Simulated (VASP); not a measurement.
LiCl (rock salt) is relaxed at rising pressure, each step from the one before. Symmetry mostly holds the structure type, and other phases were not tried. The mesh follows the cell, and a change of mesh leaves a small step in the series.

Given:

LiCl is taken in the cubic space group Fm-3m (No. 225), the rock salt structure, Pearson symbol cF8. Conventional cell: a = b = c = 5.140 Å, α = β = γ = 90.00°. Li on 4a is surrounded by 6 Cl at 2.570 Å (octahedral). Cl on 4b is surrounded by 6 Li at 2.570 Å (octahedral). (Neighbours: up to the widest gap in distance over summed covalent radii, below 1.35, at either atom; cation-cation and far metal-metal contacts left out.)
(The calculation used a cell of 2 atoms; values per cell refer to that cell.)

All values below come from PBE GGA, VASP's PBE PAW potentials (set 64) (plane waves; VASP 6.6.1). Run with 620 eV cut-off, 9×9×9 Γ-centred mesh, Gaussian smearing of 0.050 eV, potentials Li_sv Cl.

```csv
P (GPa),V (Å³/atom),H − H(0) (eV/atom),space group,k-mesh
0,16.97,0.000,Fm-3m,9×9×9
5,15.14,0.499,Fm-3m,9×9×9
10,13.91,0.951,Fm-3m,9×9×9
20,12.40,1.769,Fm-3m,10×10×10
30,11.43,2.512,Fm-3m,10×10×10
45,10.43,3.534,Fm-3m,10×10×10
```

Pressures at which the relaxation failed are left out.

The compound is LiCl in the rock salt structure. The cell was relaxed at this level at each pressure.
